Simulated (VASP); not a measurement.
Output of a VASP run:

### OSZICAR
```
       N       E                     dE             d eps       ncg     rms          rms(c)
DAV:   1    -0.352019961723E+02   -0.35202E+02   -0.22082E-07   356   0.271E-03    0.324E-04
DAV:   2    -0.352019961745E+02   -0.22374E-08   -0.30469E-08   408   0.103E-03    0.288E-04
DAV:   3    -0.352019961752E+02   -0.69394E-09   -0.70501E-09   380   0.557E-04    0.277E-04
DAV:   4    -0.352019961757E+02   -0.45338E-09   -0.14740E-09   356   0.302E-04
   1 F= -.35201996E+02 E0= -.35201996E+02  d E =-.998927E-20
```

### OUTCAR
```
------------------------ aborting loop because EDIFF is reached ----------------------------------------
  FORCE on cell =-STRESS in cart. coord.  units (eV):
  Direction    XX          YY          ZZ          XY          YZ          ZX
  --------------------------------------------------------------------------------------
  Total        0.0330099      0.0330099      0.0039604      0.0000000     -0.0000000      0.0000000
  in kB        0.4385226      0.4385227      0.0526129      0.0000000     -0.0000000      0.0000000
  external PRESSURE =       0.3098861 kB  Pullay stress =       0.0000000 kB
  volume of cell :      120.60
      direct lattice vectors                 reciprocal lattice vectors
     2.512161451  0.000000000  0.000000000     0.398063588  0.229822078  0.000000000
    -1.256080725  2.175596028  0.000000000     0.000000000  0.459644156  0.000000000
     0.000000000  0.000000000 22.066654888     0.000000000  0.000000000  0.045317245
  FREE ENERGIE OF THE ION-ELECTRON SYSTEM (eV)
  ---------------------------------------------------
  free  energy   TOTEN  =       -35.2019961757 eV

  energy  without entropy=      -35.2019961757  energy(sigma->0) =      -35.20199618

 total charge

# of ion       s       p       d       tot
------------------------------------------
    1        0.740   1.414   0.000   2.154
    2        0.740   1.414   0.000   2.154
    3        1.225   2.787   0.000   4.012
    4        1.225   2.787   0.000   4.012
--------------------------------------------------
tot          3.930   8.401   0.000  12.331
```
(Selected blocks of OUTCAR.)

**POSCAR**
```
BN bilayer
1
    2.5121614511     0.0000000000     0.0000000000
   -1.2560807255     2.1755960275     0.0000000000
    0.0000000000     0.0000000000    22.0666548878
B N
2 2
Direct
  0.6666670000   0.3333330000   0.4138640000
  0.3333330000   0.6666670000   0.5861360000
  0.3333330000   0.6666670000   0.4138640000
  0.6666670000   0.3333330000   0.5861360000
```

**Question.** Reconstruct the remaining input files.

**Answer.** One answer among several that fit: the input of the run itself, PBE GGA, plane waves, VASP's PBE PAW potentials (set 64).

### INCAR
```
SYSTEM = BN bilayer
PREC = Normal
ENCUT = 500
EDIFF = 1E-6
NELM = 100
ALGO = Normal
LREAL = .FALSE.
LASPH = .TRUE.
ISMEAR = 0
SIGMA = 0.05
GGA = PE
LWAVE = .FALSE.
LCHARG = .FALSE.
NELMIN = 4
LVHAR = .TRUE.
LORBIT = 11
```

KPOINTS:
```
Automatic mesh
0
Gamma
12 12 1
0 0 0
```

POTCAR, in this order: B N (PBE.64 set). Program: vasp_std. Read from the step before: WAVECAR.

The cell is a sheet with vacuum, built from BN (hex).
